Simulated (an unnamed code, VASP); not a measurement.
# Cross-check of Sb between VASP and the unnamed code

Aim: how closely do two programs agree when they are given the same cell, functional and k mesh? Of the first pair: The structure shown is the start of the unnamed-code relaxation below; VASP solves that cell, so the two are compared at the walk's first step.

Method: plane waves, with VASP 6.6.1 beside it; PBE, in the unnamed code.

## Step 1: Set-up

The cell holds 2 atoms: 2 Sb. Its edges and angles: a = 4.123 Å, b = 4.092 Å, c = 27.080 Å, α = 90.0°, β = 90.0°, γ = 120.2°. Vacuum lies along c.

## Step 2: unnamed code: relaxation, PBE

The unnamed code runs on its PAW soft_1 files.

The two programs are compared at the cell with which this relaxation starts, whose forces are those of its first step.

input.yaml reads:

```yaml
crystal:
  lattice:
    - [4.1232575468, 0.0, 0.0]
    - [-2.0616287734, 3.535137324, 0.0]
    - [0.0, 0.0, 27.08]
  atoms:
    - { symbol: Sb, position: [0.3333333333, 0.6666666667, 0.3994369938] }
    - { symbol: Sb, position: [0.6666666667, 0.3333333333, 0.3391154434] }
  periodic: [true, true, false]
kpoints:
  mp_grid: { grid: [9, 9, 1] }
hamiltonian:
  xc: pbe
  pseudopotentials: { kind: paw, paw: { folder: soft_1 } }
scf:
  occupations: { method: gaussian, width: 0.02 }
output:
  forces: true
  stress: true
  eigenvalues: true
relax:
  adjacent_minimum: "off"
  f_tol: 0.001
  max_steps: 60
```

Started as:

```sh
$ dft run input.yaml --threads 4 --pin off --max-ram 16384MiB --backend cpu --events-out ev --progress --plain --runs-dir out
```

Numbers of over 12 decimals in the logs are rounded to 6 here.

The log of the run:

```text
Warning: output.stress: scf.convergence.dr2_threshold = 1e-9 eV (the default of a walk held to its f_tol) is looser than the 2e-10 eV advised for a printed stress (1e-10 eV for each atom of the cell: 2). What an SCF threshold leaves in a stress goes as its square root, and in the free energy as the threshold itself, and one threshold admits the most on a small cell: [figures from the program's tests cut] Every solve  [...]
Engine: dft, aarch64-unknown-linux-gnu
Pseudopotentials: kind: paw
Pseudopotential: Sb, paw, valence charge 15, recommended cutoff 420 eV (normal), soft_1/Sb.paw
Functional definition: PBE
  parameter kappa = 0.804
  parameter beta = 0.066725
  exchange = pbe_x(kappa = kappa, mu = beta*pi^2/3)
  correlation = pbe_c(beta = beta)
Crystal: 2 atoms, lattice volume = 394.726 Å³
Basis set: ecut = 420 eV, 7643 PW (Γ), exchange–correlation on 60×60×384 points (8 copies of the dense FFT grid, shifted against one another)
Bands: 19, of which v1, the nominal top of the filled ones, is band 15 counted from 1 (14 counted from 0)
Symmetry: 4 space group operations
Space group: C2/m (ITA 12), of the structure as read, at distance tolerance 7.3e-5 Å
k-points: 25 of 81
Non-local potential: Sb, projectors of the file, l = 0: 2, l = 1: 2, l = 2: 2, l = 3: 1
PAW form: soft (Blöchl's): semilocal exchange-correlation on the pseudo side does not see the compensation charge
PAW one-centre angular grid: Sb, 590 points (default); XC on 64 Gauss nodes
Initial density: superposition of atomic densities (neutral atoms: chi_scale 0, normalization atom)
Initial wavefunctions: pseudopotential atomic-orbital guess
Functional: x = pbe(κ = 0.804, μ = 0.219515), c = pbe(β = 0.066725)
iter 1 solved again at ethr=7.98e-4 eV; its pass at ethr=3.10e-3 eV (dr2=2.40e-1 eV) is discarded
SCF iter   1: F=—  HF=-12969.019918 eV  |F-HF|=—  |Δ(HF+E_count)|=         —  Δρ=7.66e-3  dr2=2.41e-1  ethr=7.98e-4  ⟨swp⟩=2.0  Hψ=4614  notcnv=0
preconditioner: auto → Resta (q_TF=auto, 1.776 Å⁻¹)  ε∞=1.5  [insulator: Δε(μ)=1.314 eV  Ē_g=8.011 eV  σ=0.020 eV  W_gap=1.00  n_scr=18 (ndim 8)  ℏωp=5.9 eV  f_vac=0.768  D(μ)=0.00/eV (n_scr^D=0)  ε∞_Penn≈1.5  vacuum switching on, ρ_ref=4.7e-3 e/Å³]
SCF iter   2: F=—  HF=-12968.992821 eV  |F-HF|=—  |Δ(HF+E_count)|=   2.71e-2  Δρ=4.01e-3  dr2=5.78e-2  ethr=7.98e-4  ⟨swp⟩=3.0  Hψ=639  notcnv=0
SCF iter   3: F=—  HF=-12968.990171 eV  |F-HF|=—  |Δ(HF+E_count)|=   2.65e-3  Δρ=5.32e-4  dr2=5.11e-4  ethr=1.93e-4  ⟨swp⟩=4.5  Hψ=1074  notcnv=0  defer=1
SCF iter   4: F=—  HF=-12968.990197 eV  |F-HF|=—  |Δ(HF+E_count)|=   2.63e-5  Δρ=1.06e-4  dr2=5.75e-5  ethr=1.70e-6  ⟨swp⟩=2.7  Hψ=1021  notcnv=0
SCF iter   5: F=—  HF=-12968.990245 eV  |F-HF|=—  |Δ(HF+E_count)|=   4.81e-5  Δρ=1.68e-5  dr2=3.92e-6  ethr=1.92e-7  ⟨swp⟩=3.0  Hψ=969  notcnv=0
SCF iter   6: F=—  HF=-12968.990245 eV  |F-HF|=—  |Δ(HF+E_count)|=   1.98e-7  Δρ=7.00e-6  dr2=2.75e-7  ethr=1.31e-8  ⟨swp⟩=3.6  Hψ=1039  notcnv=0
SCF iter   7: F=-12968.990245 eV  HF=-12968.990245 eV  |F-HF|=1.18e-8  |Δ(HF+E_count)|=   3.50e-8  Δρ=2.24e-6  dr2=2.86e-8  ethr=3.33e-10  ⟨swp⟩=10.4  Hψ=2712  notcnv=0
SCF 1 converged in 7 iterations: F = -12968.990245 eV  dr2 = 2.86e-8
  greatest PAW one-centre occupation: 0.996 electrons in one spin orbital (limit 2), on the Sb atom at site 1 (counted from 0), in its partial waves of l = 2
relax step   1: F+E_penalty+E_count = -12968.99024511 eV  Δ(F+E_penalty+E_count) = +0.000e0 eV  max|allowed force component| = 6.652e-2 eV/Å  Δτ_max = 0.0000 Å  (7 SCF iters, dr2 threshold 1.00e-7 eV, accepted)
[...]
relax step   2: F+E_penalty+E_count = -12968.98943470 eV  Δ(F+E_penalty+E_count) = +8.104e-4 eV  max|allowed force component| = 1.380e-1 eV/Å  Δτ_max = 0.0132 Å  (5 SCF iters, dr2 threshold 2.77e-7 eV, rejected (line search))
[...]
relax step   3: F+E_penalty+E_count = -12968.99062213 eV  Δ(F+E_penalty+E_count) = -3.770e-4 eV  max|allowed force component| = 3.048e-3 eV/Å  Δτ_max = 0.0049 Å  (5 SCF iters, dr2 threshold 1.00e-7 eV, accepted)
[...]
relax step   4: F+E_penalty+E_count = -12968.99062309 eV  Δ(F+E_penalty+E_count) = -9.580e-7 eV  max|allowed force component| = 1.591e-3 eV/Å  Δτ_max = 0.0004 Å  (4 SCF iters, accepted)
[...]
relax step   5: F+E_penalty+E_count = -12968.99062333 eV  Δ(F+E_penalty+E_count) = -2.427e-7 eV  max|allowed force component| = 2.594e-6 eV/Å  Δτ_max = 0.0001 Å  (3 SCF iters, accepted)
SCF converged after 3 iterations
Free energy (F): -12968.990623 eV
Harris-Foulkes:  -12968.990623 eV  (|F-HF|=7.46e-11)
Internal energy: -12968.990623 eV  (E = F + TS)
E sigma→0 (E₀):  -12968.990623 eV
Fermi energy:    -4.156997 eV
--- Per-component energies (eV) ---
  E_band       = -757.676405
  E_kinetic    = 323.969398
  E_local      = -34958.935016  (includes V_loc(G=0)·N_el)
  E_nonlocal   = 779.375171
  E_hartree    = 16995.820115
  E_xc         = -196.462731
  E_vxc        = -179.711742  (∫ρ·V_xc dr)
  E_paw        = -9087.172537  (= ΣΔE_a)
  E_vpaw       = -714.014191  (= ΣTr[D̂ρ^β])
  E_aug_tail   = 0.000276  (compensation charges beyond the density's cutoff)
  E_ewald      = 13174.414701
  E_smearing   = -0.000000  (= −TS)
  E_closure    = -0.000000  (closes the sum)
  Σ components = -12968.990623   (vs F -12968.990623, Δ=0.00e0)
--- Forces (eV/Å), atoms counted from 1 ---
  atom   1  Sb     0.00000000    -0.00000145    -0.00000259
  atom   2  Sb     0.00000000     0.00000145     0.00000259
  max |Σ_I F_I| component: 0.00e0 eV/Å
--- 2D stress c σ (N/m, compression-positive) ---
        0.066735       0.000000       0.000000
        0.000000       0.328725       0.000000
        0.000000       0.000000       0.000000
  P = ½ c Tr σ = 0.1977 N/m
--- Band table (eV; the first three rows and the last of 25) ---
  k-point 0: bands = [... 11 lower, -11.1520, -5.4512, -4.8247, -4.7472, -3.1735, -2.0210, -1.9724, -0.5341]
  k-point 1: bands = [... 11 lower, -11.1445, -5.8445, -5.3935, -5.1165, -2.7424, -1.8865, -1.7514, -0.3532]
  k-point 2: bands = [... 11 lower, -11.2314, -7.1724, -5.6660, -5.3408, -3.3722, -1.3784 (-1.3784°), -1.2765, -0.0301]
  k-point 24: bands = [... 11 lower, -11.9827, -7.4924, -7.4886, -5.6735, -2.5245, -2.3152, -0.8831, 1.0520]
  ° read free of the cell's end (the report's vacuum.weakly_bound_levels)
--- Relaxed structure (5 steps of the walk, 4 accepted, 0 SCFs on fresh bases) ---
  F+E_penalty+E_count = -12968.99062333 eV   max|allowed force component| = 2.594e-6 eV/Å
  cell:  # Å, volume = 394.7257 Å³
    - [4.1232575468, 0.0, 0.0]
    - [-2.0616287734, 3.535137324, 0.0]
    - [0.0, 0.0, 27.08]
  atoms:
    - { symbol: Sb, position: [0.332856, 0.665712, 0.399573] }
    - { symbol: Sb, position: [0.667144, 0.334288, 0.338980] }
```

Wall time 14 s (4 threads of Arm Neoverse V1, shared host); peak memory 0.69 GiB.

## Step 3: VASP: single point, PBE, start cell, pair 1

The same cell, functional, mesh and smearing now go to VASP, with its own data sets.

Lines of VASP's logs that name or quote its potential files are left out.

INCAR reads:

```
SYSTEM = Sb
PREC = Accurate
ENCUT = 400
EDIFF = 1E-06
NELM = 120
ISMEAR = 0
SIGMA = 0.02
LREAL = .FALSE.
ALGO = Normal
GGA = PE
NBANDS = 11
LORBIT = 11
LWAVE = .FALSE.
LCHARG = .FALSE.
ISIF = 2
LDIPOL = .TRUE.
IDIPOL = 3
DIPOL = 0.5 0.5 0.369
LVHAR = .TRUE.
LASPH = .TRUE.
GGA_COMPAT = .FALSE.
EFERMI = MIDGAP
NELMDL = -8
```

POSCAR reads:

```
Sb
1.0
    4.1232575468      0.0000000000      0.0000000000
   -2.0616287734      3.5351373240      0.0000000000
    0.0000000000      0.0000000000     27.0800000000
Sb
2
Direct
    0.3333333257      0.6666665506      0.3994370015
    0.6666666743      0.3333332478      0.3391154357
```

KPOINTS reads:

```
Automatic mesh
0
Gamma
9 9 1
0 0 0
```

PAW data sets: Sb (PBE family, release 64).

Started as:

```sh
$ mpirun -np 1 vasp_std
```

The log of the run:

```text
[banner, memory and clock lines left out]
running    1 mpi-ranks, on    1 nodes
 distrk:  each k-point on    1 cores,    1 groups
 distr:  one band on    1 cores,    1 groups

 POSCAR found type information on POSCAR Sb
 POSCAR found :  1 types and       2 ions
 LDA part: xc-table for (Slater+PW92), standard interpolation
 POSCAR, INCAR and KPOINTS ok, starting setup
 FFT: planning ... GRIDC
 FFT: planning ... GRID_SOFT
 FFT: planning ... GRID
 WAVECAR not read
 entering main loop
       N       E                     dE             d eps       ncg     rms          rms(c)
DAV:   1     0.508341169436E+02    0.50834E+02   -0.22231E+03   550   0.450E+02
DAV:   2    -0.377776204166E+01   -0.54612E+02   -0.49866E+02   848   0.810E+01
DAV:   3    -0.808701101702E+01   -0.43092E+01   -0.42997E+01   850   0.307E+01
DAV:   4    -0.814547049544E+01   -0.58459E-01   -0.58448E-01   678   0.432E+00
DAV:   5    -0.814742199937E+01   -0.19515E-02   -0.19515E-02   786   0.895E-01
DAV:   6    -0.814749949723E+01   -0.77498E-04   -0.77498E-04   772   0.132E-01
DAV:   7    -0.814750138579E+01   -0.18886E-05   -0.18885E-05   777   0.178E-02
DAV:   8    -0.814750141056E+01   -0.24771E-07   -0.24760E-07   597   0.216E-03    0.299E+00
DAV:   9    -0.812032876744E+01    0.27173E-01   -0.13535E-02   634   0.594E-01    0.185E+00
DAV:  10    -0.810224369652E+01    0.18085E-01   -0.35702E-02   652   0.961E-01    0.101E-01
DAV:  11    -0.810219193532E+01    0.51761E-04   -0.17754E-03   697   0.225E-01    0.397E-02
DAV:  12    -0.810201754591E+01    0.17439E-03   -0.27335E-04   766   0.846E-02    0.204E-02
DAV:  13    -0.810200034524E+01    0.17201E-04   -0.52775E-05   674   0.316E-02    0.122E-02
DAV:  14    -0.810202598319E+01   -0.25638E-04   -0.34491E-05   638   0.207E-02    0.656E-03
DAV:  15    -0.810214047966E+01   -0.11450E-03   -0.29958E-05   617   0.192E-02    0.297E-03
DAV:  16    -0.810218489819E+01   -0.44419E-04   -0.42988E-06   708   0.760E-03    0.149E-03
DAV:  17    -0.810221397416E+01   -0.29076E-04   -0.16489E-06   708   0.457E-03    0.883E-04
DAV:  18    -0.810224051650E+01   -0.26542E-04   -0.14434E-06   715   0.307E-03    0.550E-04
DAV:  19    -0.810224941845E+01   -0.89019E-05   -0.26998E-07   767   0.135E-03    0.422E-04
DAV:  20    -0.810225492747E+01   -0.55090E-05   -0.14159E-07   620   0.895E-04    0.202E-04
DAV:  21    -0.810225691334E+01   -0.19859E-05   -0.47095E-08   604   0.513E-04    0.749E-05
DAV:  22    -0.810225760004E+01   -0.68671E-06   -0.11996E-08   557   0.244E-04
   1 F= -.81022576E+01 E0= -.81022576E+01  d E =0.000000E+00
```

Hardware: 1 MPI rank of AMD EPYC 9R45 (Zen 5), shared host.

(Continued in part 2 of 2.)

[Lines on the potential files, build, host, timing and source positions are cut from VASP's logs without a mark.]

[Logs are printed without paths, hosts, clocks, repeated set-up lines and the standing remarks that a program may print on its own settings, such as how far it seeks lower states.]

[Hosts, paths, dates, database ids (printed as entryN), source tags and the programs' standing remarks are cut or masked in the printed files.]

[VASP runs that did not converge can be left out without a line of their own.]
